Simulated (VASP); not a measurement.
# VASP 6.6.1 run: KBr

INCAR

```
LREAL = .FALSE.
LASPH = .TRUE.
SIGMA = 0.02
ISMEAR = -1
ENCUT = 520
NSW = 0
LCHARG = .FALSE.
ISIF = 2
NBANDS = 15
NELM = 74
IBRION = -1
GGA = PE
LWAVE = .FALSE.
NELECT = 19
PREC = Accurate
EDIFF = 1E-7
```

KPOINTS

```
KPOINTS created by Atomic Simulation Environment
0
Gamma
6 6 6
0 0 0
```

POSCAR

```
K  Br
 1.0000000000000000
     0.0000000000000000    3.3022478065000000    3.3022478065000000
     3.3352702846000000    0.0000000000000000    3.3022478065000000
     3.3352702846000000    3.3022478065000000    0.0000000000000000
 K   Br
   1   1
Cartesian
  0.0000000000000000  0.0000000000000000  0.0000000000000000
  3.3352702846000000  3.3022478065000000  3.3022478065000000
```

The recommended PBE PAW datasets give the neutral cell 16 valence electrons.

Command

```
mpirun -np 1 vasp_std
```

OSZICAR

```
N       E                     dE             d eps       ncg     rms          rms(c)
DAV:   1     0.125364492175E+03    0.12536E+03   -0.83853E+03   900   0.110E+03
DAV:   2     0.146137905486E+02   -0.11075E+03   -0.10760E+03  1159   0.259E+02
DAV:   3     0.732462534182E+01   -0.72892E+01   -0.71843E+01  1237   0.564E+01
DAV:   4     0.707562450762E+01   -0.24900E+00   -0.24892E+00  1324   0.946E+00
DAV:   5     0.707313258562E+01   -0.24919E-02   -0.24919E-02  1272   0.985E-01    0.248E+01
DAV:   6     0.505768310047E+01   -0.20154E+01   -0.23977E+00   977   0.783E+00    0.124E+01
DAV:   7     0.509762455575E+01    0.39941E-01   -0.18986E-01  1033   0.280E+00    0.288E+00
DAV:   8     0.509890835650E+01    0.12838E-02   -0.21924E-02  1421   0.767E-01    0.789E-01
DAV:   9     0.509911776928E+01    0.20941E-03   -0.12595E-03  1104   0.317E-01    0.200E-01
DAV:  10     0.509915796806E+01    0.40199E-04   -0.33505E-04  1350   0.127E-01    0.493E-02
DAV:  11     0.509915643075E+01   -0.15373E-05   -0.32383E-05  1343   0.371E-02    0.235E-02
DAV:  12     0.509915889671E+01    0.24660E-05   -0.77650E-06  1152   0.206E-02    0.362E-03
DAV:  13     0.509915915452E+01    0.25781E-06   -0.83343E-07  1300   0.612E-03    0.227E-03
DAV:  14     0.509915899608E+01   -0.15844E-06   -0.57856E-08   807   0.241E-03    0.981E-04
DAV:  15     0.509915909975E+01    0.10367E-06   -0.17431E-08   590   0.107E-03    0.297E-04
DAV:  16     0.509915908920E+01   -0.10555E-07   -0.22986E-09   555   0.360E-04
   1 F= 0.50991591E+01 E0= 0.51009334E+01  d E =-.354870E-02
```

It converged. Results: pressure 40.3 GPa.

**Question.** Find the fault in these files.

**Answer.** Wrong number of electrons. On sound settings PBE gives a gap of 4.40 eV on its mesh and a pressure of 0.6 GPa for the intended cell.

Run time: the VASP run behind this (2 atoms in its input) took 15 s of wall time on one MPI rank of Intel Xeon 6975P-C. The host was shared with other jobs.
